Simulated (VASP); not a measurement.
All values below come from PBE GGA, VASP's PBE PAW potentials (set 64) (plane waves; VASP).

Input for VASP

### INCAR
```
! general
SYSTEM   =  Er
PREC     =  Accurate
ENCUT    =  300   ! plane-wave cut-off (eV)
LREAL    =  .FALSE.
LASPH    =  .TRUE.

! electronic loop
EDIFF    =  1E-6   ! SCF stop (eV)
NELM     =  100   ! most electronic steps
ALGO     =  Normal
LMAXMIX  =  6

! smearing
ISMEAR   =  -1   ! Fermi-Dirac
SIGMA    =  0.136   ! width (eV)

! functional
GGA      =  PE

! spin
ISPIN    =  2   ! spin-polarised

! ions
IBRION   =  2
NSW      =  50   ! most ionic steps
ISIF     =  3
EDIFFG   =  -0.01   ! ionic stop

! output
LWAVE    =  .FALSE.
LCHARG   =  .FALSE.
LORBIT   =  11   ! lm-projected
```

### POSCAR
```
Er
1.0
  3.5386200000   0.0000000000   0.0000000000
 -1.7693100000   3.0645350000   0.0000000000
  0.0000000000   0.0000000000   5.4304230000
Er
2
direct
  0.3333330000   0.6666670000   0.2500000000
  0.6666670000   0.3333330000   0.7500000000
```

File KPOINTS:
```
Automatic mesh
0
Gamma
11 11 6
0 0 0
```

POTCAR, in this order: Er (PBE.64 set). Program: vasp_std. The INCAR's line for the spin-polarised start is left out here.

What VASP printed:

File OSZICAR:
```
...
DAV:   2    -0.103341028510E+02   -0.12431E-02   -0.45083E-03  9451   0.838E-01    0.932E-01
DAV:   3    -0.103327748712E+02    0.13280E-02   -0.37485E-03  7674   0.706E-01    0.548E-02
DAV:   4    -0.103327920064E+02   -0.17135E-04   -0.12737E-04 13227   0.165E-01    0.348E-02
DAV:   5    -0.103327861577E+02    0.58487E-05   -0.38340E-05 10664   0.115E-01    0.297E-02
DAV:   6    -0.103327808139E+02    0.53438E-05   -0.61223E-06  6781   0.741E-02    0.183E-02
DAV:   7    -0.103327820477E+02   -0.12338E-05   -0.54239E-06  6086   0.336E-02    0.131E-02
DAV:   8    -0.103327853403E+02   -0.32927E-05   -0.21727E-06  4852   0.195E-02    0.103E-02
DAV:   9    -0.103327861502E+02   -0.80986E-06   -0.11350E-06  3787   0.172E-02
   7 F= -.10332786E+02 E0= -.99743627E+01  d E =-.195648E-02  mag=     4.8191
       N       E                     dE             d eps       ncg     rms          rms(c)
DAV:   1    -0.103336199748E+02   -0.83463E-03   -0.41345E-03 10869   0.344E+00    0.596E-01
DAV:   2    -0.103473614993E+02   -0.13742E-01   -0.49166E-02  9412   0.279E+00    0.315E+00
DAV:   3    -0.103323881139E+02    0.14973E-01   -0.43843E-02  7626   0.237E+00    0.175E-01
DAV:   4    -0.103327818526E+02   -0.39374E-03   -0.15031E-03 13365   0.549E-01    0.120E-01
DAV:   5    -0.103328124672E+02   -0.30615E-04   -0.41915E-04 11325   0.371E-01    0.101E-01
DAV:   6    -0.103327678818E+02    0.44585E-04   -0.84751E-05 12874   0.234E-01    0.642E-02
DAV:   7    -0.103327608542E+02    0.70276E-05   -0.51079E-05 13193   0.104E-01    0.466E-02
DAV:   8    -0.103327711165E+02   -0.10262E-04   -0.20402E-05  9797   0.331E-02    0.412E-02
DAV:   9    -0.103327779029E+02   -0.67864E-05   -0.10386E-05  6950   0.464E-02    0.463E-02
DAV:  10    -0.103327803306E+02   -0.24277E-05   -0.11446E-05 10611   0.868E-02    0.243E-02
DAV:  11    -0.103327753986E+02    0.49320E-05   -0.50037E-06  6217   0.328E-02    0.779E-03
DAV:  12    -0.103327725067E+02    0.28920E-05   -0.16076E-06  5496   0.147E-02    0.472E-03
DAV:  13    -0.103327722149E+02    0.29173E-06   -0.55693E-07  3802   0.161E-02
   8 F= -.10332772E+02 E0= -.99743779E+01  d E =-.194254E-02  mag=     4.8199
       N       E                     dE             d eps       ncg     rms          rms(c)
DAV:   1    -0.103329522207E+02   -0.17971E-03   -0.84724E-04 11057   0.155E+00    0.271E-01
DAV:   2    -0.103357451693E+02   -0.27929E-02   -0.11169E-02  9470   0.126E+00    0.138E+00
DAV:   3    -0.103326334132E+02    0.31118E-02   -0.85358E-03  7648   0.105E+00    0.808E-02
DAV:   4    -0.103327575654E+02   -0.12415E-03   -0.28315E-04 13219   0.247E-01    0.496E-02
DAV:   5    -0.103327944580E+02   -0.36893E-04   -0.84717E-05 11093   0.175E-01    0.464E-02
DAV:   6    -0.103327885889E+02    0.58691E-05   -0.16862E-05 10847   0.112E-01    0.284E-02
DAV:   7    -0.103327817430E+02    0.68460E-05   -0.10750E-05  9137   0.463E-02    0.223E-02
DAV:   8    -0.103327786351E+02    0.31078E-05   -0.41722E-06  6452   0.171E-02    0.182E-02
DAV:   9    -0.103327777711E+02    0.86408E-06   -0.23918E-06  3772   0.229E-02
   9 F= -.10332778E+02 E0= -.99745032E+01  d E =-.194810E-02  mag=     4.8197
       N       E                     dE             d eps       ncg     rms          rms(c)
DAV:   1    -0.104011911861E+02   -0.68413E-01   -0.22748E-01  9654   0.461E+00    0.652E+00
DAV:   2    -0.124969189094E+02   -0.20957E+01   -0.93821E+00  7484   0.342E+01    0.303E+01
DAV:   3    -0.102744954164E+02    0.22224E+01   -0.70871E+00  7917   0.208E+01    0.158E+00
DAV:   4    -0.103287632489E+02   -0.54268E-01   -0.95560E-02 12414   0.303E+00    0.944E-01
DAV:   5    -0.103323666519E+02   -0.36034E-02   -0.67301E-03 13211   0.709E-01    0.739E-01
DAV:   6    -0.103326603486E+02   -0.29370E-03   -0.64828E-04 14067   0.272E-01    0.672E-01
DAV:   7    -0.103327632380E+02   -0.10289E-03   -0.24110E-04 12262   0.444E-01    0.515E-01
DAV:   8    -0.103326561252E+02    0.10711E-03   -0.13312E-03 13669   0.877E-01    0.271E-01
DAV:   9    -0.103328864303E+02   -0.23031E-03   -0.74852E-04 14452   0.237E-01    0.331E-01
DAV:  10    -0.103326923869E+02    0.19404E-03   -0.33237E-04 13791   0.284E-01    0.311E-01
DAV:  11    -0.103327230998E+02   -0.30713E-04   -0.16692E-04 14238   0.132E-01    0.302E-01
DAV:  12    -0.103327621583E+02   -0.39059E-04   -0.25181E-05 13725   0.104E-01    0.262E-01
DAV:  13    -0.103327522059E+02    0.99523E-05   -0.43839E-05 10180   0.121E-01    0.150E-01
DAV:  14    -0.103327438696E+02    0.83363E-05   -0.43342E-05  9690   0.976E-02    0.680E-02
DAV:  15    -0.103327511175E+02   -0.72479E-05   -0.19941E-05 10939   0.460E-02    0.223E-02
DAV:  16    -0.103327562775E+02   -0.51600E-05   -0.10997E-05 10631   0.294E-02    0.229E-02
DAV:  17    -0.103327565899E+02   -0.31247E-06   -0.89869E-07  4332   0.193E-02
  10 F= -.10332757E+02 E0= -.99747358E+01  d E =0.211811E-04  mag=     4.8165
       N       E                     dE             d eps       ncg     rms          rms(c)
DAV:   1    -0.103541976859E+02   -0.21441E-01   -0.75441E-02  9803   0.260E+00    0.338E+00
DAV:   2    -0.110800051118E+02   -0.72581E+00   -0.21844E+00  7534   0.170E+01    0.236E+01
DAV:   3    -0.103115182039E+02    0.76849E+00   -0.17830E+00  8142   0.173E+01    0.118E+00
DAV:   4    -0.103324898702E+02   -0.20972E-01   -0.50485E-02 10678   0.229E+00    0.101E+00
DAV:   5    -0.103336267726E+02   -0.11369E-02   -0.46886E-03 12764   0.593E-01    0.690E-01
DAV:   6    -0.103329034181E+02    0.72335E-03   -0.99569E-04 11662   0.340E-01    0.332E-01
DAV:   7    -0.103328463679E+02    0.57050E-04   -0.21533E-04 14422   0.994E-02    0.255E-01
DAV:   8    -0.103328339698E+02    0.12398E-04   -0.45220E-05 13984   0.402E-02    0.201E-01
DAV:   9    -0.103328098065E+02    0.24163E-04   -0.55292E-05 13629   0.436E-02    0.144E-01
DAV:  10    -0.103327892716E+02    0.20535E-04   -0.88404E-05 12468   0.783E-02    0.538E-02
DAV:  11    -0.103327925270E+02   -0.32555E-05   -0.21103E-05 13023   0.333E-02    0.249E-02
DAV:  12    -0.103327935198E+02   -0.99272E-06   -0.30162E-06  8421   0.148E-02
  11 F= -.10332794E+02 E0= -.99744801E+01  d E =-.157487E-04  mag=     4.8189
       N       E                     dE             d eps       ncg     rms          rms(c)
DAV:   1    -0.103341940063E+02   -0.14015E-02   -0.47577E-03 10174   0.667E-01    0.894E-01
DAV:   2    -0.103802646427E+02   -0.46071E-01   -0.19633E-01  7494   0.463E+00    0.528E+00
DAV:   3    -0.103310499763E+02    0.49215E-01   -0.11069E-01  7911   0.388E+00    0.200E-01
DAV:   4    -0.103327034137E+02   -0.16534E-02   -0.16848E-03 11075   0.467E-01    0.171E-01
DAV:   5    -0.103328140725E+02   -0.11066E-03   -0.17719E-04 12594   0.116E-01    0.114E-01
DAV:   6    -0.103328108239E+02    0.32486E-05   -0.18584E-05 11041   0.429E-02    0.827E-02
DAV:   7    -0.103328024873E+02    0.83367E-05   -0.66805E-06  7646   0.398E-02    0.593E-02
DAV:   8    -0.103327924989E+02    0.99884E-05   -0.37181E-05 11153   0.712E-02    0.122E-02
DAV:   9    -0.103327904780E+02    0.20209E-05   -0.68921E-06  9276   0.312E-02    0.165E-02
DAV:  10    -0.103327899536E+02    0.52435E-06   -0.11199E-06  3968   0.180E-02
  12 F= -.10332790E+02 E0= -.99746056E+01  d E =-.121826E-04  mag=     4.8181
       N       E                     dE             d eps       ncg     rms          rms(c)
DAV:   1    -0.103331938339E+02   -0.40336E-03   -0.12841E-03  9622   0.350E-01    0.475E-01
DAV:   2    -0.103466393742E+02   -0.13446E-01   -0.48470E-02  7514   0.244E+00    0.304E+00
DAV:   3    -0.103324206426E+02    0.14219E-01   -0.36979E-02  7975   0.220E+00    0.120E-01
DAV:   4    -0.103328133072E+02   -0.39266E-03   -0.57712E-04 10027   0.281E-01    0.129E-01
DAV:   5    -0.103328127526E+02    0.55457E-06   -0.64693E-05 11826   0.732E-02    0.885E-02
DAV:   6    -0.103327956273E+02    0.17125E-04   -0.13129E-05  8726   0.396E-02    0.467E-02
DAV:   7    -0.103327933283E+02    0.22990E-05   -0.25694E-06  4925   0.190E-02    0.305E-02
DAV:   8    -0.103327926288E+02    0.69949E-06   -0.87275E-06  8383   0.288E-02
  13 F= -.10332793E+02 E0= -.99745854E+01  d E =-.148578E-04  mag=     4.8182
```

### OUTCAR
```
------------------------ aborting loop because EDIFF is reached ----------------------------------------
  FORCE on cell =-STRESS in cart. coord.  units (eV):
  Direction    XX          YY          ZZ          XY          YZ          ZX
  --------------------------------------------------------------------------------------
  Total        0.0038805      0.0038805      0.0118734      0.0000000      0.0000000      0.0000000
  in kB        0.1011304      0.1011304      0.3094323      0.0000000      0.0000000      0.0000000
  external PRESSURE =       0.1705644 kB  Pullay stress =       0.0000000 kB
  volume of cell :       61.48
      direct lattice vectors                 reciprocal lattice vectors
     3.558316367  0.000000000 -0.000000000     0.281031785  0.162253767  0.000000000
    -1.779158184  3.081592557  0.000000000    -0.000000000  0.324507533  0.000000000
    -0.000000000 -0.000000000  5.606603630     0.000000000 -0.000000000  0.178361102
 POSITION                                       TOTAL-FORCE (eV/Angst)
 -----------------------------------------------------------------------------------
     -0.00000      2.05440      1.40165         0.000000     -0.000000      0.000000
      1.77916      1.02720      4.20495        -0.000000      0.000000      0.000000
 -----------------------------------------------------------------------------------
    total drift:                               -0.004926      0.002844     -0.001398
  FREE ENERGIE OF THE ION-ELECTRON SYSTEM (eV)
  ---------------------------------------------------
  free  energy   TOTEN  =       -10.3327926288 eV

  energy  without entropy=       -9.6163781140  energy(sigma->0) =       -9.97458537

 total charge

# of ion       s       p       d       f       tot
--------------------------------------------------
    1        2.139   5.745   0.402  11.341  19.627
    2        2.139   5.745   0.402  11.341  19.627
--------------------------------------------------
tot          4.278  11.490   0.803  22.683  39.253

 magnetization (x)

# of ion       s       p       d       f       tot
--------------------------------------------------
    1        0.003  -0.022  -0.000   2.453   2.434
    2        0.003  -0.022  -0.000   2.453   2.434
--------------------------------------------------
tot          0.005  -0.043  -0.000   4.906   4.868

 reached required accuracy - stopping structural energy minimisation
```
(Selected blocks of OUTCAR.)

File CONTCAR:
```
Er
   1.00000000000000
     3.5583163673042644    0.0000000000000000   -0.0000000000000000
    -1.7791581836521322    3.0815925574754015    0.0000000000000000
    -0.0000000000000000   -0.0000000000000000    5.6066036299259006
  Er
     2
Direct
     0.3333330000000032    0.6666669999999968    0.2500000000000000
     0.6666669999999968    0.3333330000000032    0.7500000000000000
```

At this cut-off the stress carries a Pulay error, which pulls relaxed volumes low. Energy and stress use the plane-wave basis of the starting cell. The run starts ferromagnetic, with 3 μB on each atom, and stays ferromagnetic. Plain PBE, without a U or spin–orbit coupling, leaves partly filled 4f bands at the Fermi level, whereas real erbium has a localised 4f shell. The moment and the large electronic entropy here come from that and the smearing, and aren't properties of real erbium.

The structure comes from a computed database's Er entry; how it stands against other phases isn't given here. This run relaxes it. Symmetry was kept, so distortions that lower it aren't found. The run is one of a series of settings (EDIFFG = -0.01, IBRION = 2, ISIF = 3, NSW = 50 against the base run), some of them coarse on purpose.
